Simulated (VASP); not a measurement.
Here is the system:

```yaml
crystal:
  lattice:
    - [3.63577, 0.00000, 0.00000]
    - [0.00000, 3.63577, 0.00000]
    - [0.00000, 0.00000, 3.63577]
  atoms:
    - { symbol: Ga, position: [0.00000, 0.00000, 0.00000] }
    - { symbol: Fe, position: [0.00000, 0.50000, 0.50000] }
    - { symbol: Fe, position: [0.50000, 0.00000, 0.50000] }
    - { symbol: Fe, position: [0.50000, 0.50000, 0.00000] }
```

Level of theory: r2SCAN meta-GGA, VASP's PBE PAW potentials (set 64) (plane waves; VASP). Settings: 480 eV cut-off, 8×8×8 Γ-centred mesh, first-order Methfessel-Paxton smearing of 0.10 eV, potentials Ga_d Fe.

The run has a spin-polarised start.

Each row applies one change to this cell, which was relaxed at other settings and keeps the small stress of the first row; at a fixed cut-off the stress holds a Pulay part, so it need not integrate to ΔE exactly. Stress is in GPa, positive when the cell is compressed.

| change | ΔE (meV/atom) | σxx | σyy | σzz | largest shear component, with its sign (GPa) | largest force (eV/Å) | moment (μB) |
|---|---|---|---|---|---|---|---|
| none | 0.0 | 0.65 | 0.65 | 0.65 | 0.00 | 0.000 | 7.25 |
| atom 2 (Fe) moved by -0.100 Å along z | 14.0 | 1.13 | 1.27 | 1.08 | 0.00 | 1.125 | 7.25 |
| isotropic strain of +4.0 % | 70.4 | -14.17 | -14.17 | -14.17 | 0.00 | 0.000 | 7.72 |
| isotropic strain of +3.0 % | 39.6 | -11.10 | -11.10 | -11.10 | 0.00 | 0.000 | 7.65 |
| uniaxial strain of +1.5 % along x | 0.9 | -2.32 | -1.59 | -1.59 | 0.00 | 0.000 | 7.30 |
| atom 2 (Fe) moved by -0.100 Å along y | 14.0 | 1.13 | 1.09 | 1.27 | 0.00 | 1.125 | 7.25 |
| biaxial strain of -1.5 % in the yz plane | 8.0 | 5.91 | 6.75 | 6.75 | 0.00 | 0.000 | 7.18 |
| uniaxial strain of +1.0 % along x | 0.2 | -1.31 | -0.91 | -0.91 | 0.00 | 0.000 | 7.28 |

The structure comes from a computed database's GaFe3 entry (Pm-3m); how it stands against other phases isn't given here. The spin order is the one that the start imposed; others were not tried in this run.
